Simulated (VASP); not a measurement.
# Settings for AlH₃S: NMR shieldings

AlH₃S, molecule in box, 5 atoms in the cell. PBE, GIPAW shieldings; PAW potentials Al_GW, S_GW, H_GW (PBE set). VASP 6.6.1.

Wanted: isotropic shielding within 1 ppm; span within 2 ppm.

Isolated molecule: yes.

POSCAR of the starting run:
```
AlH3S
1.0
   11.9400000000      0.0000000000      0.0000000000
    0.0000000000      9.3500000000      0.0000000000
    0.0000000000      0.0000000000     10.6500000000
Al S H
1 1 3
Direct
    0.4493216122      0.4906791412      0.5045258197
    0.5954857621      0.4608502706      0.6245539887
    0.3349497462      0.4280160471      0.5545539887
    0.4639782194      0.5719839529      0.3754460113
    0.6650502538      0.5283262000      0.5449671380
```

The series start from ENCUT (eV): 450; Vacuum around the molecule (Å): 8; EDIFF (eV): 1e-8; PREC: Accurate; Projectors: LREAL = F, NLSPLINE = T; LNMR_SYM_RED: yes; ALGO: Normal. Each series keeps the choices made before it, and each single choice may use up half of a tolerance.

## ENCUT (eV)

| ENCUT (eV) | Isotropic shielding, largest deviation (ppm) | Span, largest deviation (ppm) |
|---|---|---|
| 300 | 1.9 | 6.2 |
| 400 | 0.7 | 1.8 |
| 450 | 0.4 | 1.0 |
| 550 | 0.2 | 0.3 |
| 600 | 0.1 | 0.1 |
| 750 (reference) | 0.0 | 0.0 |

Chosen: 450, the loosest value from which every tighter one stays within half of the tolerance.

## Vacuum around the molecule (Å)

| Vacuum around the molecule (Å) | Isotropic shielding, largest deviation (ppm) | Span, largest deviation (ppm) | Time (s) |
|---|---|---|---|
| 6 | 3.9 | 12.4 | 122 |
| 8 | 0.5 | 1.9 | 333 |
| 10 | 0.1 | 0.3 | 446 |
| 12 (reference) | 0.0 | 0.0 | 790 |

Chosen: 10.

## EDIFF (eV)

| EDIFF (eV) | Isotropic shielding, largest deviation (ppm) | Span, largest deviation (ppm) | Time (s) |
|---|---|---|---|
| 0.0001 | 13.4 | 8.2 | 297 |
| 1e-5 | 0.5 | 0.3 | 344 |
| 1e-6 | 0.0 | 0.4 | 407 |
| 1e-7 | 0.2 | 0.2 | 383 |
| 1e-8 | 0.0 | 0.0 | 446 |
| 1e-9 (reference) | 0.0 | 0.0 | 469 |

Chosen: 1e-6.

## PREC

| PREC | Isotropic shielding, largest deviation (ppm) | Span, largest deviation (ppm) | Time (s) |
|---|---|---|---|
| Accurate | 0.0 | 0.0 | 407 |
| Normal | 0.0 | 0.0 | 163 |

Chosen: Normal, the fastest of those that stay within half of the tolerance.

## Projectors

| Projectors | Isotropic shielding, largest deviation (ppm) | Span, largest deviation (ppm) | Time (s) |
|---|---|---|---|
| LREAL = F, NLSPLINE = T | 0.0 | 0.0 | 163 |
| LREAL = Auto | 0.0 | 0.0 | 145 |
| LREAL = F, NLSPLINE = F | 0.0 | 0.0 | 200 |

Chosen: LREAL = F, NLSPLINE = T; no other choice that stays within half of the tolerance saves 30 % of the time.

A joint check of all choices isn't shown.

## The input

INCAR:
```
SYSTEM = AlH3S
ALGO = Normal
EDIFF = 1E-6
ENCUT = 450
GGA = PE
ISMEAR = 0
LASPH = .True.
LCHARG = .False.
LCHIMAG = .True.
LNMR_SYM_RED = .True.
LREAL = .False.
LWAVE = .False.
NELM = 120
NLSPLINE = .True.
PREC = Normal
SIGMA = 0.01
```

KPOINTS:
```
k-points
0
Gamma
  1 1 1
```

POSCAR:
```
AlH3S
1.0
   13.9400000000      0.0000000000      0.0000000000
    0.0000000000     11.3500000000      0.0000000000
    0.0000000000      0.0000000000     12.6500000000
Al S H
1 1 3
Direct
    0.4565925430      0.4923215833      0.5038102751
    0.5817862267      0.4677489013      0.6048616585
    0.3586298400      0.4407004441      0.5459288522
    0.4691463372      0.5592995559      0.3951383415
    0.6413701600      0.5233347991      0.5378577091
```

Commands:
```
cat potpaw_PBE.64/Al_GW/POTCAR potpaw_PBE.64/S_GW/POTCAR potpaw_PBE.64/H_GW/POTCAR > POTCAR
mpirun -np 4 vasp_std > vasp.out
```

The chosen input took VASP 6.6.1 163 s on 4 cores (AMD EPYC 7R43 (Zen 3)), a shared host.

## An input that fails: the Gamma-only program

VASP's message: The Gamma-only version (vasp_gam) does not support the use of LCHIMAG = .TRUE.. Please use vasp_std or vasp_ncl.

Changes against the starting input:
```
- vasp_std
+ vasp_gam
(KPOINTS)
-k-points
+Automatic mesh
+  0 0 0
```
